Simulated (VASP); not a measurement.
Input of a VASP 6.6.1 run:

The input INCAR:

```
SYSTEM = TlRu
PREC = Accurate
ENCUT = 600
EDIFF = 1E-6
ISMEAR = 1
SIGMA = 0.1
LREAL = .False.
LASPH = .True.
NELM = 80
ALGO = Normal
ISIF = 3
LWAVE = .False.
LCHARG = .False.
GGA = PE
IBRION = 2
NSW = 40
EDIFFG = -0.02
```

Contents of KPOINTS:

```
Automatic mesh
0
Gamma
  8 8 7
  0 0 0
```

File POSCAR:

```
TlRu
1.0
    3.6584518000      0.0000000000      0.0000000000
   -1.8292259000      3.1683122000      0.0000000000
    0.0000000000      0.0000000000      3.7152154200
Tl Ru
1 1
Direct
    0.0000000000      0.0000000000      0.5000000000
    0.6666666700      0.3333333300      0.0000000000
```

Potentials or basis: VASP PAW PBE potentials, release 64 (Tl_d, Ru_pv).

Command:

```bash
$ cat potpaw_PBE.64/Tl_d/POTCAR potpaw_PBE.64/Ru_pv/POTCAR > POTCAR
$ mpirun -np 1 vasp_std > vasp.out
```

**Question.** What does it give for the space group after relaxing (to 0.05 Å)?

**Answer.** P-6m2 (No. 187).

**Question.** Predict the relaxed volume.

**Answer.** 18.53 Å³/atom.

**Question.** Estimate the band gap on the k mesh.

**Answer.** None (metal or under the smearing width).

Final structure:
```
CELL_PARAMETERS angstrom
3.13225 0.00000 0.00000
-1.56612 2.71261 0.00000
0.00000 0.00000 4.36200
ATOMIC_POSITIONS crystal
Tl 0.00000 0.00000 0.50000
Ru 0.66667 0.33333 0.00000
```

Spin-orbit coupling is left out, which matters for the levels of Tl.

Cost: the PBE cell relaxation behind this (2 atoms in its input) needed 3.7 min of wall time on one MPI rank of AMD EPYC 7R13 (Zen 3). The host was shared with other jobs, which can slow a run.
